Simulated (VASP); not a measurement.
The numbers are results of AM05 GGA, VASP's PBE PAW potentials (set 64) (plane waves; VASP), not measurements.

The input files of a VASP run:

POSCAR:
```
NbN
1
    0.0000000000     2.1851135907     2.1851135907
    2.1851135907     0.0000000000     2.1851135907
    2.1851135907     2.1851135907     0.0000000000
Nb N
1 1
Direct
  0.0000000000   0.0000000000   0.0000000000
  0.5000000000   0.5000000000   0.5000000000
```

**INCAR**
```
ALGO  =  Normal
EDIFF  =  1E-7
ENCUT  =  520
GGA  =  AM
ICHARG  =  11
ISMEAR  =  0
LASPH  =  .TRUE.
LCHARG  =  .FALSE.
LMAXMIX  =  4
LORBIT  =  11
LREAL  =  .FALSE.
LWAVE  =  .FALSE.
NELM  =  100
PREC  =  Accurate
SIGMA  =  0.05
SYSTEM  =  NbN
```

File KPOINTS:
```
k-points along high-symmetry lines
15
Line-mode
Reciprocal
  0.000000   0.000000   0.000000 ! GAMMA
  0.500000   0.000000   0.500000 ! X

  0.500000   0.000000   0.500000 ! X
  0.625000   0.250000   0.625000 ! U

  0.375000   0.375000   0.750000 ! K
  0.000000   0.000000   0.000000 ! GAMMA

  0.000000   0.000000   0.000000 ! GAMMA
  0.500000   0.500000   0.500000 ! L

  0.500000   0.500000   0.500000 ! L
  0.500000   0.250000   0.750000 ! W

  0.500000   0.250000   0.750000 ! W
  0.500000   0.000000   0.500000 ! X
```

POTCAR, in this order: Nb_sv N (PBE.64 set). Program: vasp_std. Read from the step before: CHGCAR.

Output

File OSZICAR:
```
       N       E                     dE             d eps       ncg     rms          rms(c)
DAV:   1     0.173292272008E+03    0.17329E+03   -0.10470E+04  2340   0.146E+03
DAV:   2    -0.100529271136E+02   -0.18335E+03   -0.17700E+03  2715   0.508E+02
DAV:   3    -0.191854137324E+02   -0.91325E+01   -0.86045E+01  3430   0.937E+01
DAV:   4    -0.196840112182E+02   -0.49860E+00   -0.49463E+00  3377   0.210E+01
DAV:   5    -0.197024638215E+02   -0.18453E-01   -0.18427E-01  3634   0.319E+00
DAV:   6    -0.197031123165E+02   -0.64850E-03   -0.64848E-03  3392   0.434E-01
DAV:   7    -0.197031219206E+02   -0.96041E-05   -0.96038E-05  3285   0.403E-02
DAV:   8    -0.197031221741E+02   -0.25344E-06   -0.25195E-06  2553   0.583E-03
DAV:   9    -0.197031221814E+02   -0.73096E-08   -0.70258E-08  2240   0.137E-03
   1 F= -.19703122E+02 E0= -.19702719E+02  d E =-.807014E-03
```

OUTCAR:
```
 val. band max:       13.3109545345   @ k =   0.2143   0.2143   0.2143

 cond. band min:      13.3513263192   @ k =   0.1339   0.1339   0.2679



 k-point     1 :       0.0000    0.0000    0.0000
  band No.  band energies     occupation
      1     -42.1246      2.00000
      2     -17.8094      2.00000
      3     -17.8094      2.00000
      4     -17.8094      2.00000
      5      -3.5218      2.00000
      6      10.7542      2.00000
      7      10.7542      2.00000
      8      10.7542      2.00000
      9      12.0537      2.00000
     10      12.0537      2.00000
     11      12.0537      2.00000
     12      13.9497      0.00000
     13      13.9497      0.00000

 k-point     2 :       0.0357    0.0000    0.0357
  band No.  band energies     occupation
      1     -42.1222      2.00000
      2     -17.8244      2.00000
      3     -17.8141      2.00000
      4     -17.8141      2.00000
      5      -3.4823      2.00000
      6      10.4019      2.00000
      7      10.6369      2.00000
      8      10.6369      2.00000
      9      11.9940      2.00000
     10      12.2334      2.00000
     11      12.2334      2.00000
     12      13.9687      0.00000
     13      14.2863      0.00000

 k-point     3 :       0.0714    0.0000    0.0714
  band No.  band energies     occupation
      1     -42.1149      2.00000
      2     -17.8679      2.00000
      3     -17.8277      2.00000
      4     -17.8277      2.00000
      5      -3.3686      2.00000
      6       9.6437      2.00000
      7      10.3999      2.00000
      8      10.3999      2.00000
      9      11.8234      2.00000
     10      12.6548      2.00000
     11      12.6548      2.00000
     12      14.0250      0.00000
     13      14.9695      0.00000

 k-point     4 :       0.1071    0.0000    0.1071
  band No.  band energies     occupation
      1     -42.1033      2.00000
      2     -17.9361      2.00000
      3     -17.8496      2.00000
      4     -17.8496      2.00000
...
```

The density is held fixed in this step, so its total energy and stress have no physical meaning.

The compound is NbN in the rock salt structure, the cubic δ form, which competes with hexagonal ones. It was relaxed first.
